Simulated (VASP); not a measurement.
Calculation: PBEsol GGA, VASP's PBE PAW potentials (set 64) (plane waves; VASP).

The input files of a VASP run:

### KPOINTS
```
k-points along high-symmetry lines
10
Line-mode
Reciprocal
  0.000000   0.000000   0.000000 ! GAMMA
  0.500000   0.000000   0.000000 ! M

  0.500000   0.000000   0.000000 ! M
  0.333333   0.333333   0.000000 ! K

  0.333333   0.333333   0.000000 ! K
  0.000000   0.000000   0.000000 ! GAMMA

  0.000000   0.000000   0.000000 ! GAMMA
  0.000000   0.000000   0.500000 ! A

  0.000000   0.000000   0.500000 ! A
  0.500000   0.000000   0.500000 ! L

  0.500000   0.000000   0.500000 ! L
  0.333333   0.333333   0.500000 ! H

  0.333333   0.333333   0.500000 ! H
  0.000000   0.000000   0.500000 ! A

  0.500000   0.000000   0.500000 ! L
  0.500000   0.000000   0.000000 ! M

  0.333333   0.333333   0.500000 ! H
  0.333333   0.333333   0.000000 ! K
```

### INCAR
```
! general
SYSTEM =HgS
PREC   =Accurate
ENCUT  =400
LREAL  =F
LASPH  =T
ICHARG =11

! electronic loop
EDIFF  =1E-7
NELM   =100
ALGO   =Normal
LMAXMIX=6

! smearing
ISMEAR =0
SIGMA  =0.05

! functional
GGA    =PS

! output
LWAVE  =F
LCHARG =F
LORBIT =11
```

POSCAR:
```
HgS
1
    2.0718395382    -3.5885310470    -0.0000000000
    2.0718395382     3.5885310470     0.0000000000
    0.0000000000     0.0000000000     9.4245445273
Hg S
3 3
Direct
  0.7101640738   1.0000000000   0.6666670000
  1.0000000000   0.7101640738   0.3333330000
  0.2898359262   0.2898359262   0.0000000000
  0.5019790076   0.0000000000   0.1666670000
  0.0000000000   0.5019790076   0.8333330000
  0.4980209924   0.4980209924   0.5000000000
```

POTCAR, in this order: Hg S (PBE.64 set). Program: vasp_std. Read from the step before: CHGCAR.

The run wrote:

### OUTCAR
```
 ion  position               nearest neighbor table
   1  0.710  0.000  0.667-   5 2.40   6 2.40   5 3.05   6 3.05   5 3.26   6 3.26   3 3.77   2 3.77
  LATTYP: Found a hexagonal cell.
 ALAT       =     4.1436788181
 C/A-ratio  =     2.2744389566
 Subroutine PRICEL returns:
 Original cell was already a primitive cell.
 Subroutine GETGRP returns: Found  6 space group operations
The static configuration has the point symmetry C_2 .
 The point group associated with its full space group is D_3 .
The dynamic configuration has the point symmetry C_2 .
 Subroutine INISYM returns: Found  6 space group operations
   k-points           NKPTS =     90   k-points in BZ     NKDIM =     90   number of bands    NBANDS=     32
   number of dos      NEDOS =    301   number of ions     NIONS =      6
   total plane-waves  NPLWV =  50176
   dimension x,y,z NGX =    28 NGY =   28 NGZ =   64
   dimension x,y,z NGXF=    56 NGYF=   56 NGZF=  128
   ions per type =               3   3
   PREC   = accura    normal or accurate (medium, high low for compatibility)
   ISTART =      0    job   : 0-new  1-cont  2-samecut
   ICHARG =     11    charge: 1-file 2-atom 10-const
   ISPIN  =      1    spin polarized calculation?
   LNONCOLLINEAR =      F non collinear calculations
   LSORBIT =      F    spin-orbit coupling
   INIWAV =      1    electr: 0-lowe 1-rand  2-diag
...
```

OSZICAR:
```
       N       E                     dE             d eps       ncg     rms          rms(c)
DAV:   1     0.341105139632E+03    0.34111E+03   -0.22921E+04  5760   0.127E+03
DAV:   2     0.354122252517E+01   -0.33756E+03   -0.33093E+03  6456   0.334E+02
DAV:   3    -0.149727131312E+02   -0.18514E+02   -0.18412E+02  6944   0.761E+01
DAV:   4    -0.151849390702E+02   -0.21223E+00   -0.21200E+00  6344   0.829E+00
DAV:   5    -0.151882865940E+02   -0.33475E-02   -0.33471E-02  7112   0.101E+00
DAV:   6    -0.151883727786E+02   -0.86185E-04   -0.86182E-04  6544   0.155E-01
DAV:   7    -0.151883756331E+02   -0.28546E-05   -0.28542E-05  7112   0.252E-02
DAV:   8    -0.151883757423E+02   -0.10912E-06   -0.10910E-06  5752   0.456E-03
DAV:   9    -0.151883757470E+02   -0.47739E-08   -0.47174E-08  5144   0.932E-04
   1 F= -.15188376E+02 E0= -.15188376E+02  d E =-.287733E-12
```

**OUTCAR**
```
 val. band max:        2.2989434919   @ k =   0.0556   0.0000   0.5000

 cond. band min:       3.5161993111   @ k =   0.0000   0.0000   0.0000



 k-point     1 :       0.0000    0.0000    0.0000
  band No.  band energies     occupation
      1     -11.0092      2.00000
      2     -10.0431      2.00000
      3     -10.0430      2.00000
      4      -4.9365      2.00000
      5      -4.9365      2.00000
      6      -4.5276      2.00000
      7      -4.4732      2.00000
      8      -4.4732      2.00000
      9      -4.1626      2.00000
     10      -4.0256      2.00000
     11      -3.9520      2.00000
     12      -3.9520      2.00000
     13      -3.7214      2.00000
     14      -3.7214      2.00000
     15      -3.6020      2.00000
     16      -3.6020      2.00000
     17      -3.5529      2.00000
     18      -3.5413      2.00000
     19      -1.8776      2.00000
     20      -1.8776      2.00000
     21       0.4897      2.00000
     22       0.8491      2.00000
     23       0.8491      2.00000
     24       0.8642      2.00000
     25       1.9448      2.00000
     26       2.2648      2.00000
     27       2.2648      2.00000
     28       3.5162      0.00000
     29       5.4378      0.00000
     30       5.4379      0.00000
     31       7.1278      0.00000
     32       7.1279      0.00000

 k-point     2 :       0.0556    0.0000    0.0000
  band No.  band energies     occupation
      1     -10.9930      2.00000
      2     -10.0410      2.00000
      3     -10.0364      2.00000
      4      -4.9472      2.00000
      5      -4.9418      2.00000
      6      -4.5251      2.00000
      7      -4.4634      2.00000
      8      -4.4412      2.00000
      9      -4.1589      2.00000
     10      -4.0234      2.00000
     11      -3.9505      2.00000
     12      -3.9482      2.00000
     13      -3.7245      2.00000
     14      -3.7213      2.00000
     15      -3.6140      2.00000
     16      -3.5996      2.00000
     17      -3.5408      2.00000
...
```

The density is held fixed in this step, so its total energy and stress have no physical meaning. Without a dispersion term in the relaxation, distances and binding between the weakly bound layers, chains or molecules are unreliable, and so is what depends on them. Unless said otherwise, spin-orbit coupling is left out, though it shifts the bands of the heavy elements here.

The compound is HgS in the cinnabar structure. It was relaxed first.
